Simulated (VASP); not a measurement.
These are LDA (Ceperley-Alder, Perdew-Zunger), VASP's LDA PAW potentials (set 64) (plane waves; VASP 6.6.1) values and carry that method's errors.

The input files of a VASP run:

POSCAR:
```
Cu
1.0
  0.0000000000   1.7598331981   1.7598331981
  1.7598331981   0.0000000000   1.7598331981
  1.7598331981   1.7598331981   0.0000000000
Cu
1
Cartesian
  0.0000000000   0.0000000000   0.0000000000
```

File KPOINTS:
```
Automatic mesh
0
Gamma
16 16 16
0 0 0
```

INCAR:
```
# general
SYSTEM   =  Cu
PREC     =  Accurate
ENCUT    =  400
LREAL    =  .False.
LASPH    =  .True.

# electronic loop
EDIFF    =  1E-6
NELM     =  100
ALGO     =  Normal
LMAXMIX  =  4

# smearing
ISMEAR   =  1
SIGMA    =  0.1

# ions
IBRION   =  2
NSW      =  60
ISIF     =  3
EDIFFG   =  -0.01

# output
LWAVE    =  .False.
LCHARG   =  .False.
```

POTCAR, in this order: Cu (LDA.64 set). Program: vasp_std.

The run wrote:

File OSZICAR:
```
       N       E                     dE             d eps       ncg     rms          rms(c)
DAV:   1     0.291122684442E+02    0.29112E+02   -0.49578E+03  2722   0.177E+03
DAV:   2    -0.536509893506E+01   -0.34477E+02   -0.32895E+02  2630   0.183E+02
DAV:   3    -0.572122240951E+01   -0.35612E+00   -0.35522E+00  3079   0.265E+01
DAV:   4    -0.572375314517E+01   -0.25307E-02   -0.25304E-02  3197   0.197E+00
DAV:   5    -0.572378280356E+01   -0.29658E-04   -0.29658E-04  3093   0.176E-01    0.803E+00
DAV:   6    -0.508455500114E+01    0.63923E+00   -0.17376E+01  2756   0.100E+02    0.373E+00
DAV:   7    -0.472757965053E+01    0.35698E+00   -0.25804E+00  2779   0.385E+01    0.627E-01
DAV:   8    -0.471178091661E+01    0.15799E-01   -0.61104E-03  2949   0.129E+00    0.297E-01
DAV:   9    -0.471007624415E+01    0.17047E-02   -0.91305E-03  2899   0.205E+00    0.155E-02
DAV:  10    -0.471008823863E+01   -0.11994E-04   -0.25884E-05  3147   0.863E-02    0.536E-03
DAV:  11    -0.471009006238E+01   -0.18237E-05   -0.73215E-07  1797   0.187E-02    0.470E-04
DAV:  12    -0.471009006925E+01   -0.68660E-08   -0.76593E-08  1418   0.337E-03
   1 F= -.47100901E+01 E0= -.47101074E+01  d E =-.471009E+01
```

OUTCAR:
```
------------------------ aborting loop because EDIFF is reached ----------------------------------------
  FORCE on cell =-STRESS in cart. coord.  units (eV):
  Direction    XX          YY          ZZ          XY          YZ          ZX
  --------------------------------------------------------------------------------------
  Total       -0.0009017     -0.0009017     -0.0009017     -0.0000000     -0.0000000      0.0000000
  in kB       -0.1325282     -0.1325282     -0.1325282     -0.0000000     -0.0000000      0.0000000
  external PRESSURE =      -0.1325282 kB  Pullay stress =       0.0000000 kB
  volume of cell :       10.90
      direct lattice vectors                 reciprocal lattice vectors
     0.000000000  1.759833198  1.759833198    -0.284117836  0.284117836  0.284117836
     1.759833198  0.000000000  1.759833198     0.284117836 -0.284117836  0.284117836
     1.759833198  1.759833198  0.000000000     0.284117836  0.284117836 -0.284117836
 POSITION                                       TOTAL-FORCE (eV/Angst)
 -----------------------------------------------------------------------------------
      0.00000      0.00000      0.00000        -0.000000      0.000000      0.000000
 -----------------------------------------------------------------------------------
    total drift:                                0.000000      0.000000     -0.000000
  FREE ENERGIE OF THE ION-ELECTRON SYSTEM (eV)
  ---------------------------------------------------
  free  energy   TOTEN  =        -4.7100900692 eV

  energy  without entropy=       -4.7101419687  energy(sigma->0) =       -4.71010737

 reached required accuracy - stopping structural energy minimisation
```
(Selected blocks of OUTCAR.)

**OUTCAR**
```
 val. band max:        8.3479433161   @ k =   0.5000   0.1875   0.0625

 cond. band min:       8.4309537341   @ k =   0.5000   0.3125   0.1250


 Fermi energy:         8.3577521496

 k-point     1 :       0.0000    0.0000    0.0000
  band No.  band energies     occupation
      1      -1.5899      2.00000
      2       5.0628      2.00000
      3       5.0628      2.00000
      4       5.0628      2.00000
      5       6.0110      2.00000
      6       6.0110      2.00000
      7      31.7000      0.00000
      8      34.8091      0.00000
      9      34.8091      0.00000

 k-point     2 :       0.0625    0.0000    0.0000
  band No.  band energies     occupation
      1      -1.4392      2.00000
      2       5.0283      2.00000
      3       5.0934      2.00000
      4       5.0934      2.00000
      5       5.9988      2.00000
      6       5.9988      2.00000
      7      30.9360      0.00000
      8      33.1553      0.00000
      9      34.3664      0.00000

 k-point     3 :       0.1250    0.0000    0.0000
  band No.  band energies     occupation
      1      -0.9940      2.00000
      2       4.9367      2.00000
      3       5.1689      2.00000
      4       5.1689      2.00000
      5       5.9768      2.00000
      6       5.9768      2.00000
      7      28.0764      0.00000
      8      32.4907      0.00000
      9      33.6021      0.00000

 k-point     4 :       0.1875    0.0000    0.0000
  band No.  band energies     occupation
      1      -0.2801      2.00000
      2       4.8273      2.00000
      3       5.2384      2.00000
      4       5.2384      2.00000
      5       5.9929      2.00000
      6       5.9929      2.00000
      7      24.7477      0.00000
      8      32.1543      0.00000
      9      32.9099      0.00000

 k-point     5 :       0.2500    0.0000    0.0000
  band No.  band energies     occupation
      1       0.6413      2.00000
      2       4.7740      2.00000
      3       5.2420      2.00000
...
```

The compound is Cu in the fcc structure. It was relaxed first, which changed the volume by -7 %. The start is the result of an earlier pass.
